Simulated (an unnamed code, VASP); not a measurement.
# AlGa45O69 (glassy Ga2O3): VASP beside the unnamed code, part 2 of 2

Aim: how closely do two programs agree when they are given the same cell, functional and k mesh? Of the first pair: The structure shown is the start of the unnamed-code relaxation below; VASP solves that cell, so the two are compared at the walk's first step.

VASP 6.6.1 and the unnamed code.

So far. Step 3 (VASP: single point, PBE, start cell, pair 1): The run ends at a pressure of -4.40 GPa, with forces up to 1.3 eV/Å.

## 5. The unnamed code: relaxation, PBE

This run makes the geometry at which the two programs are then compared.

The structure compared here is the end of the unnamed-code relaxation.

This is the run of step 2 again, met here at its other cell.

## 6. VASP: single point, PBE, relaxed atoms in a fixed cell, pair 2

The same cell, functional, mesh and smearing now go to VASP, with its own data sets.

Contents of INCAR:

```
SYSTEM = AlGa45O69
PREC = Accurate
ENCUT = 520
EDIFF = 1E-06
NELM = 200
ISMEAR = -1
SIGMA = 0.025
LREAL = Auto
ALGO = Normal
GGA = PE
NBANDS = 592
ISPIN = 2
MAGMOM = 0 0 0 -0 0 0 -0 0 -0 -0 -0 0 -0 -0 0 0 0 0 -0 0 0 -0 0 -0 0 -0 -0 -0 0 0 -0 0 -0 0 0 -0 0 0 -0 -0 -0 -0 0 0 0 0 -0 0 0 -0 0 0 0 0 -0 -0 -0 -0 0 -0 -0 0 0 -0 -0 -0 -0 -0 0 -0 -0 0 -0 0 0 -0 -0 -0 -0 -0 -0 -0 -0 0 0 0 -0 0 0 0 -0 0 0 0 0 -0 -0 -0 0 -0 0 -0 0 0 -0 -0 0 0 -0 -0 0 0 0 -0 -0
LORBIT = 11
LWAVE = .FALSE.
LCHARG = .FALSE.
ISIF = 2
LASPH = .TRUE.
GGA_COMPAT = .FALSE.
NCORE = 4
```

Contents of POSCAR:

```
AlGa45O69
1.0
   11.0541000000      0.0000000000      0.0000000000
    0.0000000000     11.0541000000      0.0000000000
    0.0000000000      0.0000000000     11.0541000000
Ga Al O
45 1 69
Direct
    0.4061800000      0.6889400000      0.6446100000
    0.4451700000      0.2642100000      0.0695500000
[... 2 atom lines left out ...]
    0.2115700000      0.7151600000      0.8457600000
[... 4 atom lines left out ...]
    0.4207500000      0.8713900000      0.8673600000
[... 2 atom lines left out ...]
    0.1843400000      0.2176300000      0.8615700000
[... 2 atom lines left out ...]
    0.3104700000      0.7891000000      0.1315700000
    0.0370600000      0.8763800000      0.2229100000
[... 2 atom lines left out ...]
    0.9544500000      0.2825700000      0.0542400000
    0.2704300000      0.9975100000      0.6612900000
[... 1 atom line left out ...]
    0.9521300000      0.1345500000      0.3318700000
[... 3 atom lines left out ...]
    0.0049400000      0.9559800000      0.8456400000
[... 1 atom line left out ...]
    0.2084500000      0.2116600000      0.3468100000
[... 1 atom line left out ...]
    0.5464100000      0.1622600000      0.8167200000
[... 2 atom lines left out ...]
    0.1846800000      0.4373300000      0.0389300000
[... 6 atom lines left out ...]
    0.3744200000      0.0239300000      0.2871000000
[... 1 atom line left out ...]
    0.3920300000      0.4401300000      0.2561300000
    0.5244300000      0.9964100000      0.0721800000
[... 1 atom line left out ...]
    0.2365700000      0.0728700000      0.0512700000
[... 6 atom lines left out ...]
    0.9173900000      0.7772000000      0.1442700000
[... 7 atom lines left out ...]
    0.3588900000      0.7293600000      0.9481500000
[... 5 atom lines left out ...]
    0.9833400000      0.0306400000      0.2077600000
    0.2015000000      0.1508500000      0.6986200000
    0.5839800000      0.2248600000      0.9747700000
[... 2 atom lines left out ...]
    0.1185500000      0.0493900000      0.9364800000
    0.1237000000      0.2754000000      0.0256400000
    0.8602200000      0.1765000000      0.9490900000
[... 1 atom line left out ...]
    0.0540800000      0.7910200000      0.8377000000
[... 4 atom lines left out ...]
    0.2302000000      0.1046800000      0.2121200000
    0.2747300000      0.8825900000      0.7856100000
[... 1 atom line left out ...]
    0.3499100000      0.9434900000      0.0579800000
[... 1 atom line left out ...]
    0.3477100000      0.4140000000      0.0918300000
[... 1 atom line left out ...]
    0.5290200000      0.9224500000      0.2576800000
[... 1 atom line left out ...]
    0.3445500000      0.1397400000      0.4203800000
    0.0749800000      0.1895800000      0.4499700000
    0.2955600000      0.8664700000      0.2957400000
    0.4703400000      0.1256100000      0.1722400000
    0.2397900000      0.3764500000      0.3290800000
[... 2 atom lines left out ...]
    0.5192600000      0.0058500000      0.8904600000
[... 2 atom lines left out ...]
    0.2218700000      0.3911900000      0.8401200000
[... 2 atom lines left out ...]
    0.3275400000      0.1775100000      0.9640600000
    0.9804100000      0.2801700000      0.2341200000
    0.5357500000      0.3487700000      0.2183300000
    0.4537100000      0.2749100000      0.7286300000
[... 1 atom line left out ...]
    0.0113400000      0.2849800000      0.7648200000
[... 4 atom lines left out ...]
    0.1417900000      0.7822900000      0.1161100000
[... 1 atom line left out ...]
    0.9760900000      0.0288600000      0.6933400000
```

Contents of KPOINTS:

```
Automatic mesh
0
Gamma
1 1 1
0 0 0
```

The projector-augmented-wave data sets are Ga_d, Al and O (PBE family, release 64).

Launch:

```
mpirun -np 16 vasp_gam
```

Output:

```text
[... set-up lines as in an earlier step ...]
 entering main loop
       N       E                     dE             d eps       ncg     rms          rms(c)
DAV:   1     0.287487808547E+05    0.28749E+05   -0.34835E+05  2368   0.348E+03
DAV:   2     0.679345742521E+04   -0.21955E+05   -0.20883E+05  2368   0.101E+03
DAV:   3     0.299682034292E+03   -0.64938E+04   -0.60788E+04  2976   0.381E+02
DAV:   4    -0.676161201388E+03   -0.97584E+03   -0.94165E+03  2768   0.152E+02
[...]
DAV:  18    -0.670872471156E+03   -0.79153E-05   -0.13387E-04  2976   0.311E-02    0.647E-03
DAV:  19    -0.670872471326E+03   -0.16918E-06   -0.15487E-05  2496   0.261E-02    0.355E-03
DAV:  20    -0.670872471387E+03   -0.60900E-07   -0.66335E-06  2208   0.134E-02
   1 F= -.67087247E+03 E0= -.67087247E+03  d E =-.452813E-07  mag=    -0.0000
```

From OUTCAR (step 6):

```text
 magnetization (x)
# of ion       s       p       d       tot
------------------------------------------
    1       -0.000  -0.000  -0.000  -0.000
    2        0.000   0.000   0.000   0.000
    3        0.000  -0.000  -0.000  -0.000
    4       -0.000  -0.000  -0.000  -0.000
    5       -0.000  -0.000   0.000  -0.000
    6        0.000  -0.000  -0.000  -0.000
    7       -0.000  -0.000  -0.000  -0.000
    8        0.000  -0.000  -0.000  -0.000
    9       -0.000   0.000  -0.000  -0.000
   10       -0.000  -0.000  -0.000  -0.000
   11       -0.000  -0.000   0.000  -0.000
   12        0.000  -0.000  -0.000   0.000
   13        0.000  -0.000  -0.000  -0.000
[...]
--------------------------------------------------
tot          0.000  -0.000  -0.000  -0.000

[... 1 further part left out ...]
```

The run ends at a pressure of -4.18 GPa, with forces up to 0.056 eV/Å.

## 7. Differences

The largest component of a force difference here is 54 meV/Å.

## 8. What came out

| Property | Result |
| --- | --- |
| r.m.s. force difference (single point, PBE, start cell, pair 1) | 18 meV/Å |
| r.m.s. force difference (single point, PBE, relaxed atoms in a fixed cell, pair 2) | 18 meV/Å |

**Reading.** The r.m.s. force difference is 18 meV/Å (single point, PBE, relaxed atoms in a fixed cell, pair 2), beyond the 12 meV/Å picked in this series as the mark of a large difference. What causes the difference of the single point, PBE, start cell, pair 1 pair stays open here. What causes the difference of the single point, PBE, relaxed atoms in a fixed cell, pair 2 pair stays open here. Such differences can come from data sets, numerical settings and the points named under the comparisons, not from the functional's error against experiment.

[Lines on the potential files, build, host, timing and source positions are cut from VASP's logs without a mark.]

[Logs are printed without paths, hosts, clocks, repeated set-up lines and the standing remarks that a program may print on its own settings, such as how far it seeks lower states.]

[Hosts, paths, dates, database ids (printed as entryN), source tags and the programs' standing remarks are cut or masked in the printed files.]

[VASP runs that did not converge can be left out without a line of their own.]
